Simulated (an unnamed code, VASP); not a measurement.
**ZrSe2: VASP beside the unnamed code**

Wanted: the spread between two codes on one cell, functional and k mesh. The structure shown is the start of the unnamed-code relaxation below; VASP solves that cell, so the two are compared at the walk's first step.

Main program and level: unnamed code; plane waves, with VASP 6.6.1 beside it; PBE with D3(BJ).

### Step 1. The structure

Symmetry: P-3m1, No. 164, trigonal system. Conventional cell: a = 3.680 Å, b = 3.680 Å, c = 6.140 Å, α = 90.00°, β = 90.00°, γ = 120.00°. Nearest to Se lie 3 Zr at 2.65 Å. Nearest to Zr lie 6 Se at 2.65 Å. Farther neighbours and most contacts between anions are not listed.

### Step 2. The unnamed code: relaxation, PBE with D3(BJ)

The unnamed code runs on its default PAW (the set named soft_2) files.

The two programs are compared at the cell with which this relaxation starts, whose forces are those of its first step.

The input, input.yaml:

```yaml
crystal:
  lattice:
    - [3.68, 0.0, 0.0]
    - [-1.84, 3.1869734859, 0.0]
    - [0.0, 0.0, 6.14]
  atoms:
    - { symbol: Se, position: [0.3333333333, 0.6666666667, 0.0] }
    - { symbol: Zr, position: [0.0, 0.0, 0.2573289902] }
    - { symbol: Se, position: [0.6666666667, 0.3333333333, 0.5146579805] }
kpoints:
  mp_grid: { grid: [8, 8, 4] }
scf:
  occupations: { method: fixed }
  max_iter: 120
hamiltonian:
  xc: pbe
  dispersion: d3bj
output: {}
relax:
  f_tol: 0.01
  max_steps: 40
  cell: { fix: [a, b, angles] }
```

On the command line:

```console
$ dft run input.yaml --threads 4 --pin off --max-ram 10240MiB --backend cpu --events-out ev --progress --plain --runs-dir out
```

Numbers of over 12 decimals in the logs are rounded to 6 here.

The log of the run:

```text
Engine: dft, x86_64-unknown-linux-gnu
Pseudopotentials: kind: paw
Pseudopotential: Se, paw, valence charge 16, recommended cutoff 420 eV (normal), Se.paw
Pseudopotential: Zr, paw, valence charge 12, recommended cutoff 420 eV (normal), Zr.paw
Functional definition: PBE
  parameter kappa = 0.804
  parameter beta = 0.066725
  exchange = pbe_x(kappa = kappa, mu = beta*pi^2/3)
  correlation = pbe_c(beta = beta)
Crystal: 3 atoms, lattice volume = 72.010 Å³
Basis set: ecut = 420 eV, 1401 PW (Γ), exchange–correlation on 50×50×90 points (8 copies of the dense FFT grid, shifted against one another)
Bands: 27, of which v1, the nominal top of the filled ones, is band 22 counted from 1 (21 counted from 0)
Symmetry: 12 space group operations
Space group: P-3m1 (ITA 164), of the structure as read, at distance tolerance 4.2e-5 Å
k-points: 35 of 256
Non-local potential: Se, projectors of the file, l = 0: 2, l = 1: 2, l = 2: 3, l = 3: 1
Non-local potential: Zr, projectors of the file, l = 0: 3, l = 1: 2, l = 2: 2, l = 3: 2
PAW form: soft (Blöchl's): semilocal exchange-correlation on the pseudo side does not see the compensation charge
PAW one-centre angular grid: Se, 590 points (default); XC on 64 Gauss nodes
PAW one-centre angular grid: Zr, 590 points (default); XC on 64 Gauss nodes
Initial density: superposition of atomic densities (neutral atoms: chi_scale 0, normalization atom), corrected by the library's trained network
Initial wavefunctions: pseudopotential atomic-orbital guess
Functional: x = pbe(κ = 0.804, μ = 0.219515), c = pbe(β = 0.066725)
SCF iter   1: F=—  HF=-15127.172058 eV  |F-HF|=—  |Δ(HF+E_count)|=         —  Δρ=1.38e-3  dr2=1.95e-3  ethr=1.77e-3  ⟨swp⟩=4.1  Hψ=3433  notcnv=0  defer=55
preconditioner: auto → Resta (q_TF=auto, 2.513 Å⁻¹)  ε∞=5.6  [insulator: Δε(μ)=0.046 eV  Ē_g=8.198 eV  n_scr=22 (ndim 8)  ℏωp=17.5 eV  f_vac=0.042  ε∞_Penn≈5.6]
SCF iter   2: F=—  HF=-15127.171823 eV  |F-HF|=—  |Δ(HF+E_count)|=   2.35e-4  Δρ=7.00e-4  dr2=2.08e-4  ethr=4.42e-6  ⟨swp⟩=2.0  Hψ=2010  notcnv=0  defer=105
SCF iter   3: F=—  HF=-15127.171971 eV  |F-HF|=—  |Δ(HF+E_count)|=   1.48e-4  Δρ=3.09e-4  dr2=5.16e-5  ethr=4.72e-7  ⟨swp⟩=2.8  Hψ=1618  notcnv=0  defer=41
automatic band count: iteration 3 solves 26 bands in place of 27: the levels show a gap, and the empty bands left out lie too high to hold charge; the band table lists the bands solved (type scf.n_extra_bands for more)
SCF iter   4: F=—  HF=-15127.172013 eV  |F-HF|=—  |Δ(HF+E_count)|=   4.18e-5  Δρ=6.97e-5  dr2=3.51e-6  ethr=1.17e-7  ⟨swp⟩=2.0  Hψ=1190  notcnv=0  defer=6
SCF iter   5: F=—  HF=-15127.172015 eV  |F-HF|=—  |Δ(HF+E_count)|=   2.38e-6  Δρ=2.17e-5  dr2=3.69e-7  ethr=7.98e-9  ⟨swp⟩=2.0  Hψ=1640  notcnv=0  defer=10
SCF iter   6: F=-15127.172015 eV  HF=-15127.172015 eV  |F-HF|=4.28e-8  |Δ(HF+E_count)|=   2.49e-7  Δρ=6.77e-6  dr2=2.63e-8  ethr=2.27e-10  ⟨swp⟩=4.5  Hψ=3399  notcnv=0
SCF 1 converged in 6 iterations: F = -15127.172015 eV  dr2 = 2.63e-8
  greatest PAW one-centre occupation: 1.000 electrons in one spin orbital (limit 2), on the Se atom at site 2 (counted from 0), in its partial waves of l = 2
relax step   1: F+E_penalty+E_count = -15127.17201523 eV  Δ(F+E_penalty+E_count) = +0.000e0 eV  max|allowed force component| = 5.274e-1 eV/Å  Δτ_max = 0.0000 Å  P = +3.571 GPa  Ω = 72.010 Å³  fix = [a, b, alpha, beta, gamma]  reactions: a +4.032, b +4.032 GPa  (6 SCF iters, dr2 threshold 1.00e-7 eV, accepted)
[...]
relax step   3: F+E_penalty+E_count = -15127.19715498 eV  Δ(F+E_penalty+E_count) = -2.514e-2 eV  max|allowed force component| = 2.522e-2 eV/Å  Δτ_max = 0.0603 Å  P = +1.354 GPa  Ω = 71.335 Å³  energy of the carried Pulay correction = +7.865e-5 eV  fix = [a, b, alpha, beta, gamma]  reactions: a +2.162, b +2.162 GPa  (10 SCF iters, accepted)
[...]
relax step   4: F+E_penalty+E_count = -15127.19727935 eV  Δ(F+E_penalty+E_count) = -1.244e-4 eV  max|allowed force component| = 1.189e-3 eV/Å  Δτ_max = 0.0007 Å  P = +1.509 GPa  Ω = 71.187 Å³  energy of the carried Pulay correction = +9.608e-5 eV  fix = [a, b, alpha, beta, gamma]  reactions: a +2.267, b +2.267 GPa  (5 SCF iters, dr2 threshold 1.73e-7 eV, accepted)
[...]
relax step   5: F+E_penalty+E_count = -15127.19719382 eV  Δ(F+E_penalty+E_count) = +8.553e-5 eV  max|allowed force component| = 1.070e-3 eV/Å  Δτ_max = 0.0000 Å  P = +1.508 GPa  Ω = 71.187 Å³  fix = [a, b, alpha, beta, gamma]  reactions: a +2.266, b +2.266 GPa  stress off target by 8.98e-3 GPa on what of the cell is left free  SCF on the basis re-selected at this cell (its energy is not comparable with the rows above)  (6 SCF iters)
basis re-selected at this cell: Δ(F+E_penalty+E_count) = +8.553e-5 eV, ΔP = -0.001 GPa vs the last step (what re-selecting the basis moved, of the pressure what is left beyond the Pulay correction that the steps carried, after the strain that the cell walked since its last selection, with what the two solves' SCF thresholds leave and, on support functions, any second-order correction that the steps lacked; it is no m [...]
SCF converged after 6 iterations
Free energy (F): -15127.197194 eV
Harris-Foulkes:  -15127.197194 eV  (|F-HF|=1.46e-11)
Internal energy: -15127.197194 eV  (E = F + TS)
E sigma→0 (E₀):  -15127.197194 eV
Fermi energy:    10.111347 eV
--- Per-component energies (eV) ---
  E_band       = -845.787586
  E_kinetic    = 572.471710
  E_local      = -5516.521760  (includes V_loc(G=0)·N_el)
  E_nonlocal   = -1113.911701
  E_hartree    = 2621.237346
  E_xc         = -372.127526
  E_vxc        = -389.946614  (∫ρ·V_xc dr)
  E_paw        = -6775.327303  (= ΣΔE_a)
  E_vpaw       = 359.647290  (= ΣTr[D̂ρ^β])
  E_aug_tail   = -0.001154  (compensation charges beyond the density's cutoff)
  E_ewald      = -4541.768244
  E_disp       = -1.248562  (pairwise vdW)
  E_smearing   = -0.000000  (= −TS)
  E_closure    = 0.000000  (closes the sum)
  Σ components = -15127.197194   (vs F -15127.197194, Δ=0.00e0)
--- Forces (eV/Å), atoms counted from 1 ---
  atom   1  Se     0.00000000    -0.00000000     0.00107009
  atom   2  Zr    -0.00000000    -0.00000000     0.00000000
  atom   3  Se    -0.00000000     0.00000000    -0.00107009
  max |Σ_I F_I| component: 6.59e-31 eV/Å
--- Stress (GPa, compression-positive) ---
        2.266159       0.000000       0.000000
        0.000000       2.266159       0.000000
        0.000000       0.000000      -0.008979
  P = ⅓ Tr σ = 1.5078 GPa (15.078 kbar)
--- Band table (eV; the first three rows and the last of 35) ---
  k-point 0: bands = [... 18 lower, 7.4521, 10.0609, 10.1113, 10.1113, 11.1126, 11.1126, 11.2110, 14.1004, ... 1 higher]
  k-point 1: bands = [... 18 lower, 7.4911, 8.7715, 9.9696, 9.9696, 11.0933, 11.0933, 11.6950, 14.3775, ... 1 higher]
  k-point 2: bands = [... 18 lower, 7.5329, 7.5329, 9.8346, 9.8346, 11.0734, 11.0734, 11.8522, 14.6713, ... 1 higher]
  k-point 34: bands = [... 18 lower, 6.9328, 7.1935, 7.7118, 8.1047, 11.4145, 12.3268, 12.4669, 14.6236, ... 1 higher]
--- Relaxed structure (4 steps of the walk, 3 accepted, 1 SCFs on fresh bases) ---
  F+E_penalty+E_count = -15127.19719382 eV   max|allowed force component| = 1.070e-3 eV/Å   (the final SCF, on the basis selected at the relaxed cell)
  cell:  # Å, volume = 71.1868 Å³
    - [3.680000, 0, 0]
    - [-1.840000, 3.186973, 0]
    - [0, 0, 6.069779]
  atoms:
    - { symbol: Se, position: [0.333333, 0.666667, -0.00994491] }
    - { symbol: Zr, position: [0, 0, 0.257329] }
    - { symbol: Se, position: [0.666667, 0.333333, 0.524603] }
```

Elapsed: 3.8 s, on 4 threads of Intel Xeon Platinum 8488C (Sapphire Rapids), shared host; peak memory 0.5 GiB.

In the SCF lines HF is the Harris–Foulkes energy and dr2 the Hartree energy of the density residual, in eV; the loop may stop once dr2 is under the threshold and the program's other checks hold. Hψ counts applications of the Hamiltonian.

### Step 3. VASP: single point, PBE with D3(BJ), start cell

The same cell, functional and mesh now go to VASP, with its own data sets.

Lines of VASP's logs that name or quote its potential files are left out.

The input, INCAR:

```
SYSTEM = ZrSe2
PREC = Accurate
ENCUT = 400
EDIFF = 1E-06
NELM = 120
ISMEAR = 0
SIGMA = 0.01
LREAL = .FALSE.
ALGO = Normal
GGA = PE
IVDW = 12
NBANDS = 18
LASPH = .TRUE.
LORBIT = 11
LWAVE = .FALSE.
LCHARG = .FALSE.
ISIF = 2
GGA_COMPAT = .FALSE.
```

The input, POSCAR:

```
ZrSe2
1.0
    3.6800000000      0.0000000000      0.0000000000
   -1.8400000000      3.1869730000      0.0000000000
    0.0000000000      0.0000000000      6.1400000000
Se Zr
2 1
Direct
    0.3333333333      0.6666666667      1.0000000000
    0.6666666667      0.3333333333      0.5146579804
    0.0000000000      0.0000000000      0.2573289902
```

The input, KPOINTS:

```
Automatic mesh
0
Gamma
8 8 4
0 0 0
```

Potentials, in the order of the species: Se and Zr_sv (PBE family, release 64).

On the command line:

```console
$ mpirun -np 1 vasp_std
```

The log of the run:

```text
[banner, memory and clock lines left out]
running    1 mpi-ranks, on    1 nodes
 distrk:  each k-point on    1 cores,    1 groups
 distr:  one band on    1 cores,    1 groups

 POSCAR found type information on POSCAR SeZr
 POSCAR found :  2 types and       3 ions
 LDA part: xc-table for (Slater+PW92), standard interpolation
 POSCAR, INCAR and KPOINTS ok, starting setup
 FFT: planning ... GRIDC
 FFT: planning ... GRID_SOFT
 FFT: planning ... GRID
 WAVECAR not read
 entering main loop
       N       E                     dE             d eps       ncg     rms          rms(c)
DAV:   1     0.140079856805E+03    0.14008E+03   -0.10450E+04  1268   0.993E+02
DAV:   2    -0.108892590389E+02   -0.15097E+03   -0.14821E+03  1634   0.264E+02
DAV:   3    -0.206542294040E+02   -0.97650E+01   -0.97313E+01  2112   0.544E+01
DAV:   4    -0.208488993531E+02   -0.19467E+00   -0.19445E+00  1746   0.762E+00
DAV:   5    -0.208533771856E+02   -0.44778E-02   -0.44771E-02  1856   0.907E-01    0.146E+01
DAV:   6    -0.195296322737E+02    0.13237E+01   -0.48122E+00  1424   0.122E+01    0.603E+00
DAV:   7    -0.194619942003E+02    0.67638E-01   -0.45871E-01  1460   0.372E+00    0.282E+00
DAV:   8    -0.194630775005E+02   -0.10833E-02   -0.91446E-02  1676   0.178E+00    0.543E-01
DAV:   9    -0.194637017997E+02   -0.62430E-03   -0.13170E-02  1446   0.812E-01    0.232E-01
DAV:  10    -0.194638605574E+02   -0.15876E-03   -0.17844E-03  1938   0.271E-01    0.110E-01
DAV:  11    -0.194638099476E+02    0.50610E-04   -0.33643E-04  1522   0.103E-01    0.258E-02
DAV:  12    -0.194638199732E+02   -0.10026E-04   -0.57495E-05  1504   0.488E-02    0.634E-03
DAV:  13    -0.194638205228E+02   -0.54966E-06   -0.67242E-06  1542   0.134E-02
   1 F= -.20695341E+02 E0= -.20695327E+02  d E =-.276128E-04
```

From OUTCAR (step 3):

```text
ion  position               nearest neighbor table
   1  0.333  0.667  0.000-   3 2.65   3 2.65   3 2.65
   2  0.667  0.333  0.515-   3 2.65   3 2.65   3 2.65
   3  0.000  0.000  0.257-   1 2.65   2 2.65   2 2.65   1 2.65   2 2.65   1 2.65

  LATTYP: Found a hexagonal cell.
 ALAT       =     3.6800000000
 C/A-ratio  =     1.6684782609

 Subroutine GETGRP returns: Found 12 space group operations
 (whereof  6 operations were pure point group operations)

The static configuration has the point symmetry C_3v.
 The point group associated with its full space group is D_3d.

 Found     35 irreducible k-points:

   k-points           NKPTS =     35   k-points in BZ     NKDIM =     35   number of bands    NBANDS=     18

   dimension x,y,z NGX =    24 NGY =   24 NGZ =   40
   dimension x,y,z NGXF=    48 NGYF=   48 NGZF=   80

   ENCUT  =  400.0 eV  29.40 Ry    5.42 a.u.   6.00  6.00 10.01*2*pi/ulx,y,z

   NELECT =      24.0000    total number of electrons

 k-points in reciprocal lattice and weights: Automatic mesh
   0.00000000  0.00000000  0.00000000       0.004
   0.12500000  0.00000000  0.00000000       0.023
   0.25000000  0.00000000  0.00000000       0.023
   0.37500000  0.00000000  0.00000000       0.023
   0.50000000  0.00000000  0.00000000       0.012
   0.12500000  0.12500000  0.00000000       0.023
   0.25000000  0.12500000  0.00000000       0.047
   0.37500000  0.12500000  0.00000000       0.047
   0.25000000  0.25000000  0.00000000       0.023
[...]
0.25000000  0.25000000  0.50000000       0.023
   0.37500000  0.25000000  0.50000000       0.023

 average (electrostatic) potential at core
       1 -52.7642       2 -52.7642       3 -79.2459

 E-fermi :   5.0709

 k-point     1 :       0.0000    0.0000    0.0000
  band No.  band energies     occupation
    ...
      8       2.2964      2.00000
      9       2.2964      2.00000
     10       4.9243      2.00000
     11       5.0600      1.87907
     12       5.0600      1.87907
     13       6.0818      0.00000
     14       6.0818      0.00000
     15       6.3435      0.00000
     16       9.3614      0.00000
     17       9.3614      0.00000
    ...

 k-point     2 :       0.1250    0.0000    0.0000
  band No.  band energies     occupation
    ...
      8       2.0265      2.00000
      9       2.3779      2.00000
     10       3.8163      2.00000
     11       4.4997      2.00000
     12       4.8736      2.00000
     13       6.0622      0.00000
     14       6.6466      0.00000
     15       6.6840      0.00000
     16       8.9867      0.00000
     17       9.3542      0.00000
    ...

 k-point     3 :       0.2500    0.0000    0.0000
  band No.  band energies     occupation
    ...
      8       1.6281      2.00000
      9       2.1076      2.00000
     10       2.5068      2.00000
     11       3.8959      2.00000
     12       4.1936      2.00000
     13       5.7317      0.00000
     14       7.2302      0.00000
     15       7.2653      0.00000
     16       9.4785      0.00000
     17       9.6193      0.00000
    ...

 Edisp (eV)   -1.23152

  Total       1.83386     1.83386     1.22794     0.00000     0.00000    -0.00000
  in kB      40.80202    40.80201    27.32079     0.00000     0.00000    -0.00000
  external pressure =       36.31 kB  Pullay stress =        0.00 kB

  energy-cutoff  :      400.00
  volume of cell :       72.01
      direct lattice vectors                 reciprocal lattice vectors
     3.680000000  0.000000000  0.000000000     0.271739130  0.156888684  0.000000000
    -1.840000000  3.186973000  0.000000000     0.000000000  0.313777368  0.000000000
     0.000000000  0.000000000  6.140000000     0.000000000  0.000000000  0.162866450

 POSITION                                       TOTAL-FORCE (eV/Angst)
 -----------------------------------------------------------------------------------
     -0.00000      2.12465      0.00000         0.000000     -0.000000     -0.551373
      1.84000      1.06232      3.16000        -0.000000     -0.000000      0.551373
      0.00000      0.00000      1.58000        -0.000000      0.000000      0.000000
 -----------------------------------------------------------------------------------
    total drift:                               -0.000000      0.000000      0.000002

  FREE ENERGIE OF THE ION-ELECTRON SYSTEM (eV)
  ---------------------------------------------------
  free  energy   TOTEN  =       -20.6953408729 eV

  energy  without entropy=      -20.6953132601  energy(sigma->0) =      -20.69532707

 total charge
# of ion       s       p       d       tot
------------------------------------------
    1        1.465   2.421   0.033   3.919
    2        1.465   2.421   0.033   3.919
    3        2.174   6.019   1.528   9.722
--------------------------------------------------
tot          5.104  10.860   1.594  17.559

[... 3 further parts left out ...]
```

The run ends at a pressure of 3.63 GPa, with forces up to 0.55 eV/Å.

### Step 4. Comparison

Known differences besides the potentials themselves: fixed occupations in the unnamed code, narrow Gaussian smearing in VASP; the data sets hold 44 valence electrons in the unnamed code (on its default PAW (the set named soft_2) files) and 24 in VASP; the cutoff is 420 eV in the unnamed code and 400 eV in VASP. Total energies have different zeros and are not compared.

Forces (eV/Å; atoms numbered as in POSCAR):

```
atom       unnamed x, y, z          VASP x, y, z
 Se1  0.000, 0.000, -0.527  0.000, 0.000, -0.551
 Se2   0.000, 0.000, 0.527   0.000, 0.000, 0.551
 Zr3   0.000, 0.000, 0.000   0.000, 0.000, 0.000
```

The forces differ by 11 meV/Å r.m.s., which is 4.4 % of the r.m.s. force of 0.260 eV/Å (both taken over all components).

### Step 5. Outcome

* r.m.s. force difference (single point, PBE with D3(BJ), start cell): 4.4 % of the r.m.s. force

What this shows: The r.m.s. force difference is 4.4 % of the r.m.s. force (single point, PBE with D3(BJ), start cell), beyond the 3 % picked in this series as the mark of a large difference. The data sets hold unlike numbers of valence electrons (44 in the unnamed code and 24 in VASP), so part of the differences may come from the potentials. Such differences can come from data sets, numerical settings and the points named under the comparisons, not from the functional's error against experiment.

[Lines on the potential files, build, host, timing and source positions are cut from VASP's logs without a mark.]

[Logs are printed without paths, hosts, clocks, repeated set-up lines and the standing remarks that a program may print on its own settings, such as how far it seeks lower states.]

[Hosts, paths, dates, database ids (printed as entryN), source tags and the programs' standing remarks are cut or masked in the printed files.]

[VASP runs that did not converge can be left out without a line of their own.]
